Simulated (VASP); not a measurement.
Method: PBE GGA, VASP's PBE PAW potentials (set 64) (plane waves; VASP).

A VASP calculation is set up with these files.

### INCAR
```
SYSTEM = Ga35MgN35
PREC = Normal
ENCUT = 400
EDIFF = 1E-5
NELM = 100
ALGO = Fast
LREAL = Auto
LASPH = .TRUE.
ISMEAR = 0
SIGMA = 0.05
GGA = PE
LMAXMIX = 4
LWAVE = .TRUE.
LCHARG = .FALSE.
NELMIN = 4
ISYM = 0
ISPIN = 2
NUPDOWN = 2
MAGMOM = 71*0.0282
LORBIT = 10
IBRION = 2
ISIF = 2
NSW = 70
EDIFFG = -0.03
```

File POSCAR:
```
Ga35MgN35
1
    4.8683178927    -8.4321738171     0.0000000000
    4.8683178927     8.4321738171     0.0000000000
    0.0000000000     0.0000000000    10.5562839806
Ga N Mg
35 35 1
Direct
  0.2222220000   0.1111110000   0.2500000000
  0.1111110000   0.2222220000   0.0000000000
  0.2222220000   0.1111110000   0.7500000000
  0.1110190000   0.2227580000   0.4998590000
  0.2192020000   0.4434920000   0.2497230000
  0.1111110000   0.5555560000   0.0000000000
  0.2222220000   0.4444440000   0.7500000000
  0.1119450000   0.5603110000   0.4991010000
  0.2222220000   0.7777780000   0.2500000000
  0.1111110000   0.8888890000   0.0000000000
  0.2222220000   0.7777780000   0.7500000000
  0.1111110000   0.8888890000   0.5000000000
  0.5555560000   0.1111110000   0.2500000000
  0.4444440000   0.2222220000   0.0000000000
  0.5555560000   0.1111110000   0.7500000000
  0.4444440000   0.2222220000   0.5000000000
  0.5555560000   0.4444440000   0.2500000000
  0.4444440000   0.5555560000   0.0000000000
  0.5555560000   0.4444440000   0.7500000000
  0.5555560000   0.7777780000   0.2500000000
  0.4444440000   0.8888890000   0.0000000000
  0.5555560000   0.7777780000   0.7500000000
  0.4444440000   0.8888890000   0.5000000000
  0.8888890000   0.1111110000   0.2500000000
  0.7777780000   0.2222220000   0.0000000000
  0.8888890000   0.1111110000   0.7500000000
  0.7777780000   0.2222220000   0.5000000000
  0.8888890000   0.4444440000   0.2500000000
  0.7777780000   0.5555560000   0.0000000000
  0.8888890000   0.4444440000   0.7500000000
  0.7777780000   0.5555560000   0.5000000000
  0.8888890000   0.7777780000   0.2500000000
  0.7777780000   0.8888890000   0.0000000000
  0.8888890000   0.7777780000   0.7500000000
  0.7777780000   0.8888890000   0.5000000000
  0.2292240000   0.1124830000   0.4429020000
  0.1086240000   0.2171270000   0.1895220000
  0.2222220000   0.1111110000   0.9385000000
  0.1083050000   0.2150140000   0.6848030000
  0.1142690000   0.5566330000   0.1869070000
  0.2222220000   0.4444440000   0.9385000000
  0.1049510000   0.5549770000   0.6877220000
  0.2238300000   0.7810290000   0.4339520000
  0.1111110000   0.8888890000   0.1885000000
  0.2222220000   0.7777780000   0.9385000000
  0.1111110000   0.8888890000   0.6885000000
  0.5555560000   0.1111110000   0.4385000000
  0.4444440000   0.2222220000   0.1885000000
  0.5555560000   0.1111110000   0.9385000000
  0.4444440000   0.2222220000   0.6885000000
  0.5577420000   0.4452450000   0.4394220000
  0.4450010000   0.5573150000   0.1866920000
  0.5555560000   0.4444440000   0.9385000000
  0.4427050000   0.5556020000   0.6886120000
  0.5553390000   0.7728490000   0.4426490000
  0.4444440000   0.8888890000   0.1885000000
  0.5555560000   0.7777780000   0.9385000000
  0.4444440000   0.8888890000   0.6885000000
  0.8888890000   0.1111110000   0.4385000000
  0.7777780000   0.2222220000   0.1885000000
  0.8888890000   0.1111110000   0.9385000000
  0.7777780000   0.2222220000   0.6885000000
  0.8888890000   0.4444440000   0.4385000000
  0.7777780000   0.5555560000   0.1885000000
  0.8888890000   0.4444440000   0.9385000000
  0.7777780000   0.5555560000   0.6885000000
  0.8888890000   0.7777780000   0.4385000000
  0.7777780000   0.8888890000   0.1885000000
  0.8888890000   0.7777780000   0.9385000000
  0.7777780000   0.8888890000   0.6885000000
  0.4430000000   0.5506190000   0.4988190000
```

File KPOINTS:
```
K-points
0
G
  1 1 1
```

POTCAR, in this order: Ga N Mg (PBE.64 set). Program: vasp_gam.

The run wrote:

File OSZICAR:
```
...
RMM:   5    -0.420577055317E+03   -0.11200E-05   -0.13223E-04   754   0.248E-02    0.116E-02
RMM:   6    -0.420577055661E+03   -0.34389E-06   -0.28126E-05   471   0.110E-02
  10 F= -.42057706E+03 E0= -.42056265E+03  d E =-.405495E-02  mag=     2.0000
       N       E                     dE             d eps       ncg     rms          rms(c)
DAV:   1    -0.420577063594E+03   -0.82771E-05   -0.55606E-03   816   0.192E-01    0.142E-02
RMM:   2    -0.420577072397E+03   -0.88035E-05   -0.10252E-04   693   0.227E-02    0.677E-03
RMM:   3    -0.420577073522E+03   -0.11247E-05   -0.16421E-05   445   0.881E-03    0.469E-03
RMM:   4    -0.420577073456E+03    0.66004E-07   -0.36521E-06   423   0.389E-03
  11 F= -.42057707E+03 E0= -.42056267E+03  d E =-.407274E-02  mag=     2.0000
       N       E                     dE             d eps       ncg     rms          rms(c)
DAV:   1    -0.420577953587E+03   -0.88007E-03   -0.53460E-01   716   0.189E+00    0.134E-01
RMM:   2    -0.420578684729E+03   -0.73114E-03   -0.92123E-03   713   0.214E-01    0.593E-02
RMM:   3    -0.420578768563E+03   -0.83834E-04   -0.15036E-03   778   0.798E-02    0.422E-02
RMM:   4    -0.420578734982E+03    0.33581E-04   -0.22109E-04   718   0.337E-02    0.157E-02
RMM:   5    -0.420578736645E+03   -0.16631E-05   -0.57701E-05   613   0.163E-02
  12 F= -.42057874E+03 E0= -.42056436E+03  d E =-.166319E-02  mag=     2.0000
       N       E                     dE             d eps       ncg     rms          rms(c)
DAV:   1    -0.420578737081E+03   -0.20991E-05   -0.11281E-05   560   0.851E-03    0.438E-03
RMM:   2    -0.420578737496E+03   -0.41502E-06   -0.42253E-06   424   0.533E-03    0.268E-03
RMM:   3    -0.420578737562E+03   -0.65915E-07   -0.77536E-07   262   0.220E-03    0.169E-03
RMM:   4    -0.420578737591E+03   -0.28715E-07   -0.33820E-07   201   0.176E-03
  13 F= -.42057874E+03 E0= -.42056436E+03  d E =-.166413E-02  mag=     2.0000
       N       E                     dE             d eps       ncg     rms          rms(c)
DAV:   1    -0.420578982433E+03   -0.24487E-03   -0.40743E-01   720   0.164E+00    0.113E-01
RMM:   2    -0.420579488997E+03   -0.50656E-03   -0.66854E-03   713   0.183E-01    0.504E-02
RMM:   3    -0.420579549702E+03   -0.60705E-04   -0.11224E-03   782   0.690E-02    0.363E-02
RMM:   4    -0.420579524582E+03    0.25120E-04   -0.16079E-04   721   0.286E-02    0.143E-02
RMM:   5    -0.420579525122E+03   -0.54048E-06   -0.44617E-05   549   0.146E-02
  14 F= -.42057953E+03 E0= -.42056517E+03  d E =-.787532E-03  mag=     2.0000
       N       E                     dE             d eps       ncg     rms          rms(c)
DAV:   1    -0.420579565463E+03   -0.40881E-04   -0.15625E-02   752   0.322E-01    0.216E-02
RMM:   2    -0.420579581873E+03   -0.16411E-04   -0.23641E-04   712   0.343E-02    0.936E-03
RMM:   3    -0.420579583000E+03   -0.11270E-05   -0.34895E-05   521   0.127E-02    0.622E-03
RMM:   4    -0.420579582156E+03    0.84464E-06   -0.54428E-06   424   0.530E-03
  15 F= -.42057958E+03 E0= -.42056522E+03  d E =-.844565E-03  mag=     2.0000
       N       E                     dE             d eps       ncg     rms          rms(c)
DAV:   1    -0.420579395067E+03    0.18793E-03   -0.20492E-01   720   0.117E+00    0.868E-02
RMM:   2    -0.420579692715E+03   -0.29765E-03   -0.37121E-03   712   0.137E-01    0.391E-02
RMM:   3    -0.420579731263E+03   -0.38547E-04   -0.63146E-04   793   0.509E-02    0.274E-02
RMM:   4    -0.420579717258E+03    0.14004E-04   -0.87701E-05   707   0.214E-02    0.977E-03
RMM:   5    -0.420579717261E+03   -0.31268E-08   -0.19974E-05   442   0.103E-02
  16 F= -.42057972E+03 E0= -.42056536E+03  d E =-.135106E-03  mag=     2.0000
       N       E                     dE             d eps       ncg     rms          rms(c)
DAV:   1    -0.420579865698E+03   -0.14844E-03   -0.43742E-02   720   0.538E-01    0.395E-02
RMM:   2    -0.420579924775E+03   -0.59077E-04   -0.76013E-04   712   0.618E-02    0.176E-02
RMM:   3    -0.420579931881E+03   -0.71066E-05   -0.12655E-04   673   0.229E-02    0.120E-02
RMM:   4    -0.420579928885E+03    0.29963E-05   -0.16173E-05   429   0.930E-03
  17 F= -.42057993E+03 E0= -.42056557E+03  d E =-.346729E-03  mag=     2.0000
       N       E                     dE             d eps       ncg     rms          rms(c)
DAV:   1    -0.420579921043E+03    0.10838E-04   -0.11898E-01   720   0.894E-01    0.658E-02
RMM:   2    -0.420580096071E+03   -0.17503E-03   -0.21698E-03   713   0.104E-01    0.290E-02
RMM:   3    -0.420580114068E+03   -0.17996E-04   -0.34315E-04   779   0.383E-02    0.203E-02
RMM:   4    -0.420580105758E+03    0.83095E-05   -0.52294E-05   642   0.164E-02
  18 F= -.42058011E+03 E0= -.42056573E+03  d E =-.176873E-03  mag=     2.0000
       N       E                     dE             d eps       ncg     rms          rms(c)
DAV:   1    -0.420580157043E+03   -0.42975E-04   -0.11769E-02   720   0.281E-01    0.200E-02
RMM:   2    -0.420580173214E+03   -0.16172E-04   -0.20540E-04   712   0.318E-02    0.855E-03
RMM:   3    -0.420580174026E+03   -0.81185E-06   -0.26585E-05   490   0.113E-02    0.555E-03
RMM:   4    -0.420580173373E+03    0.65297E-06   -0.48976E-06   413   0.497E-03
  19 F= -.42058017E+03 E0= -.42056581E+03  d E =-.244488E-03  mag=     2.0000
       N       E                     dE             d eps       ncg     rms          rms(c)
DAV:   1    -0.420580119542E+03    0.54485E-04   -0.99156E-02   720   0.817E-01    0.571E-02
RMM:   2    -0.420580256514E+03   -0.13697E-03   -0.16996E-03   713   0.923E-02    0.250E-02
RMM:   3    -0.420580273166E+03   -0.16652E-04   -0.28137E-04   786   0.348E-02    0.182E-02
RMM:   4    -0.420580266529E+03    0.66367E-05   -0.38623E-05   525   0.143E-02
  20 F= -.42058027E+03 E0= -.42056590E+03  d E =-.931558E-04  mag=     2.0000
       N       E                     dE             d eps       ncg     rms          rms(c)
DAV:   1    -0.420580306889E+03   -0.33724E-04   -0.12460E-02   720   0.290E-01    0.196E-02
RMM:   2    -0.420580323790E+03   -0.16900E-04   -0.21027E-04   712   0.323E-02    0.846E-03
RMM:   3    -0.420580325058E+03   -0.12682E-05   -0.28489E-05   491   0.118E-02    0.579E-03
RMM:   4    -0.420580324430E+03    0.62792E-06   -0.50338E-06   404   0.509E-03
  21 F= -.42058032E+03 E0= -.42056596E+03  d E =-.151057E-03  mag=     2.0000
       N       E                     dE             d eps       ncg     rms          rms(c)
DAV:   1    -0.420580243940E+03    0.81118E-04   -0.60605E-02   720   0.639E-01    0.443E-02
RMM:   2    -0.420580326281E+03   -0.82340E-04   -0.10202E-03   713   0.725E-02    0.199E-02
RMM:   3    -0.420580337379E+03   -0.11098E-04   -0.17398E-04   730   0.273E-02    0.141E-02
RMM:   4    -0.420580333539E+03    0.38399E-05   -0.21906E-05   442   0.110E-02
  22 F= -.42058033E+03 E0= -.42056597E+03  d E =-.910863E-05  mag=     2.0000
       N       E                     dE             d eps       ncg     rms          rms(c)
DAV:   1    -0.420580382545E+03   -0.45166E-04   -0.17383E-02   720   0.342E-01    0.231E-02
RMM:   2    -0.420580406117E+03   -0.23573E-04   -0.28961E-04   712   0.385E-02    0.104E-02
RMM:   3    -0.420580408611E+03   -0.24935E-05   -0.43747E-05   552   0.142E-02    0.703E-03
RMM:   4    -0.420580407669E+03    0.94141E-06   -0.66165E-06   387   0.600E-03
  23 F= -.42058041E+03 E0= -.42056604E+03  d E =-.832393E-04  mag=     2.0000
       N       E                     dE             d eps       ncg     rms          rms(c)
DAV:   1    -0.420580431186E+03   -0.22575E-04   -0.33500E-02   720   0.475E-01    0.339E-02
RMM:   2    -0.420580480150E+03   -0.48965E-04   -0.58969E-04   712   0.543E-02    0.148E-02
RMM:   3    -0.420580485767E+03   -0.56169E-05   -0.92169E-05   631   0.202E-02    0.102E-02
RMM:   4    -0.420580483829E+03    0.19385E-05   -0.13316E-05   429   0.840E-03
  24 F= -.42058048E+03 E0= -.42056612E+03  d E =-.761592E-04  mag=     2.0000
```

**OUTCAR**
```
------------------------ aborting loop because EDIFF is reached ----------------------------------------
  FORCE on cell =-STRESS in cart. coord.  units (eV):
  Direction    XX          YY          ZZ          XY          YZ          ZX
  --------------------------------------------------------------------------------------
  Total       -4.2339272     -4.2566668     -8.5242934     -0.4233651      0.0040944     -0.0205465
  in kB       -7.8269837     -7.8690209    -15.7583025     -0.7826472      0.0075691     -0.0379829
  external PRESSURE =     -10.4847690 kB  Pullay stress =       0.0000000 kB
  volume of cell :      866.68
      direct lattice vectors                 reciprocal lattice vectors
     4.868317893 -8.432173817  0.000000000     0.102704879 -0.059296690  0.000000000
     4.868317893  8.432173817  0.000000000     0.102704879  0.059296690  0.000000000
     0.000000000  0.000000000 10.556283981     0.000000000  0.000000000  0.094730305
  FREE ENERGIE OF THE ION-ELECTRON SYSTEM (eV)
  ---------------------------------------------------
  free  energy   TOTEN  =      -420.5804838286 eV

  energy  without entropy=     -420.5517568263  energy(sigma->0) =     -420.56612033

 total charge

# of ion       s       p       d       tot
------------------------------------------
    1        0.996   1.342   0.355   2.692
    2        0.995   1.345   0.357   2.697
    3        0.995   1.334   0.350   2.679
    4        1.028   1.210   0.268   2.506
    5        1.013   1.225   0.284   2.522
    6        0.995   1.345   0.357   2.697
    7        0.998   1.356   0.364   2.718
    8        1.028   1.210   0.268   2.506
    9        0.996   1.342   0.355   2.693
   10        0.994   1.335   0.351   2.681
   11        0.995   1.334   0.350   2.679
   12        0.999   1.318   0.342   2.660
   13        0.996   1.341   0.353   2.690
   14        0.995   1.344   0.355   2.694
   15        0.995   1.347   0.355   2.697
   16        0.997   1.360   0.364   2.722
   17        0.996   1.349   0.360   2.705
   18        0.992   1.320   0.346   2.658
   19        0.994   1.340   0.355   2.690
   20        0.996   1.349   0.360   2.705
   21        0.995   1.344   0.355   2.694
   22        0.994   1.340   0.355   2.689
   23        0.997   1.361   0.364   2.722
   24        0.996   1.344   0.357   2.697
   25        0.995   1.338   0.352   2.685
   26        0.995   1.334   0.351   2.680
   27        0.994   1.344   0.356   2.695
   28        0.996   1.344   0.356   2.696
   29        0.995   1.345   0.355   2.695
   30        0.995   1.334   0.351   2.680
   31        0.999   1.340   0.353   2.692
   32        0.996   1.339   0.354   2.689
   33        0.995   1.345   0.355   2.695
   34        0.996   1.341   0.354   2.691
   35        0.999   1.340   0.353   2.692
   36        1.248   2.414   0.000   3.662
   37        1.243   2.435   0.000   3.678
   38        1.242   2.436   0.000   3.678
   39        1.243   2.428   0.000   3.671
   40        1.243   2.435   0.000   3.678
   41        1.242   2.444   0.000   3.686
   42        1.243   2.428   0.000   3.671
   43        1.248   2.414   0.000   3.663
   44        1.242   2.438   0.000   3.680
   45        1.242   2.436   0.000   3.678
   46        1.243   2.438   0.000   3.680
   47        1.243   2.442   0.000   3.685
   48        1.242   2.440   0.000   3.683
   49        1.242   2.439   0.000   3.681
   50        1.243   2.436   0.000   3.678
   51        1.244   2.451   0.000   3.695
   52        1.246   2.421   0.000   3.666
   53        1.243   2.436   0.000   3.679
   54        1.238   2.459   0.000   3.697
   55        1.244   2.451   0.000   3.695
   56        1.242   2.441   0.000   3.683
   57        1.243   2.437   0.000   3.679
   58        1.243   2.436   0.000   3.679
   59        1.246   2.429   0.000   3.675
   60        1.242   2.439   0.000   3.681
   61        1.243   2.436   0.000   3.679
   62        1.242   2.440   0.000   3.681
   63        1.246   2.429   0.000   3.675
   64        1.242   2.442   0.000   3.683
   65        1.243   2.436   0.000   3.679
   66        1.242   2.436   0.000   3.678
   67        1.242   2.437   0.000   3.678
   68        1.242   2.442   0.000   3.683
   69        1.242   2.439   0.000   3.681
   70        1.242   2.436   0.000   3.678
   71        0.188   0.182   0.058   0.428
--------------------------------------------------
tot         78.622 132.034  12.230 222.886

 magnetization (x)

# of ion       s       p       d       tot
------------------------------------------
    1        0.009  -0.000   0.003   0.012
    2        0.005  -0.000   0.004   0.008
    3        0.006  -0.001   0.004   0.008
    4       -0.000   0.016   0.001   0.017
    5        0.001   0.009   0.002   0.011
    6        0.005  -0.000   0.004   0.008
    7        0.010  -0.001   0.003   0.012
    8       -0.000   0.016   0.001   0.017
    9        0.009  -0.000   0.003   0.012
   10        0.007  -0.000   0.004   0.011
...
```
(Selected blocks of OUTCAR.)

File CONTCAR:
```
Ga35MgN35
   1.00000000000000
     4.8683178927000004   -8.4321738171000007    0.0000000000000000
     4.8683178927000004    8.4321738171000007    0.0000000000000000
     0.0000000000000000    0.0000000000000000   10.5562839805999999
  Ga              N               Mg
    35    35     1
Direct
     0.2225556588398773    0.1105827045110669    0.2500632698855985
     0.1110003184232630    0.2221588804363611    0.0008049217130464
     0.2222158672228850    0.1115366015112071    0.7490920001539151
     0.1112903263921610    0.2252623954818487    0.4982523593675188
     0.2198996788679264    0.4430717039174843    0.2494243049415999
     0.1109293574317595    0.5552893050454378    0.0009003090758435
     0.2238985348576066    0.4452380546930552    0.7528230210086242
     0.1112930510945248    0.5524430770211870    0.4983517859152535
     0.2224161421502981    0.7781716437387804    0.2501634298048675
     0.1109848008282178    0.8887530549294554    0.9995383033837847
     0.2221476062131910    0.7771818965841607    0.7491466102445338
     0.1101667877861757    0.8882964672425883    0.5003634100887775
     0.5546678004863953    0.1104173270956614    0.2500070587572035
     0.4441305234926474    0.2218858935397109    0.9996203816758420
     0.5552821306244176    0.1109106008247558    0.7502017143905944
     0.4465102523832853    0.2233594491366253    0.5004349370956990
     0.5566244291668477    0.4427077954435763    0.2511104352122322
     0.4438249897557147    0.5551246343950883    0.0020076084937799
     0.5542431096936005    0.4456895760832466    0.7506782675674913
     0.5565416635234178    0.7802854354259241    0.2512222565164199
     0.4440398065474480    0.8885981025063545    0.9996212592701317
     0.5541955414676489    0.7751848052155462    0.7506920389461590
     0.4465017317778250    0.8896688806649999    0.5004586734917590
     0.8870404897305622    0.1097551142300763    0.2499395498132104
     0.7778791866347661    0.2221227012550349    0.9996057311602196
     0.8886389770938380    0.1110458258646025    0.7492171813120699
     0.7764366216874180    0.2214352908712531    0.4997819382152761
     0.8869681715455267    0.4433983079398164    0.2499822061243190
     0.7780231534800592    0.5555841424439196    0.9995722008768576
     0.8886264883269885    0.4440143195811130    0.7492325473618728
     0.7770094784780399    0.5543050902289242    0.4997584162446277
     0.8884654715036082    0.7773585611882217    0.2501168558795416
     0.7779883784373459    0.8888528502989804    0.9995287680498465
     0.8884360303052748    0.7774599464863232    0.7494366177439777
     0.7770281941683198    0.8891081809360688    0.4997175048763174
     0.2224547961750584    0.1129676819712488    0.4385066584641408
     0.1104869768586673    0.2219846614120836    0.1901959804105637
     0.2212000105266846    0.1112570858300764    0.9377321786510505
     0.1118141078319808    0.2240821836430584    0.6864402201057543
     0.1104408300547771    0.5547508929677311    0.1902835424906020
     0.2212755692215741    0.4439001521938504    0.9412092382236956
     0.1117024014298527    0.5542268484123851    0.6865164522070050
     0.2223790867549371    0.7758604533015789    0.4385626660175060
     0.1110189590060628    0.8886719777912713    0.1880838511022904
     0.2211410046072163    0.7763843447082606    0.9377702249896538
     0.1111990933128613    0.8888630505303412    0.6880407631240741
     0.5547681315530356    0.1105969597190006    0.4379606691512957
     0.4434679796979111    0.2210147721624460    0.1871035085094675
     0.5555487447087646    0.1109802383160793    0.9379098315000958
     0.4444653934698194    0.2223133477258810    0.6887420349287392
     0.5586540752827939    0.4398290433593986    0.4361434519882559
     0.4425822258338623    0.5544504421673645    0.1928361217956281
     0.5552784715896329    0.4445562071971772    0.9397515863218714
     0.4424285323982011    0.5545198955559663    0.6930911351915494
     0.5586933005348561    0.7853490534803873    0.4362317378298486
     0.4433438110616849    0.8886257926440373    0.1871284584854205
     0.5552391686896820    0.7771411911945910    0.9397757932364627
     0.4443926580747806    0.8887152158439557    0.6887720752788754
     0.8904743519673202    0.1133183048754415    0.4379541181764864
     0.7770212324414600    0.2215981635346291    0.1877155981702910
     0.8897499648671250    0.1115006871789077    0.9377038282892489
     0.7773599612219291    0.2218910804050290    0.6878523321400075
     0.8904901789946239    0.4435942885750387    0.4380232105466562
     0.7780633939669425    0.5556325595911854    0.1872372855384945
     0.8897637600362225    0.4446644882384546    0.9377639966003685
     0.7775044142356580    0.5550216993180571    0.6882635893671799
     0.8887103997889964    0.7775468695678740    0.4382084458843599
     0.7779998668714032    0.8886482457816030    0.1872753882978185
     0.8888353183343101    0.7776564561203961    0.9374601162423699
     0.7774894486276466    0.8889359311695445    0.6882431127141840
     0.4498196295527696    0.5581441167471847    0.4998279233698196
```

At this cut-off the stress carries a Pulay error, which pulls relaxed volumes low. The supercell is sampled at Γ alone, which is coarse: total energies, pressure and levels can be off, energies of defects by several tenths of an eV.

The cell is a neutral supercell with a defect, built from GaN (wurtzite): Mg_Ga-vac_N, Mg on a Ga site beside a nitrogen vacancy. NUPDOWN = 2 holds it in a triplet, which is an excited state here: the highest filled spin-up level (4.48 eV) lies well above the lowest empty spin-down level (2.54 eV). The energy and the relaxed positions belong to this triplet, not to the ground state.
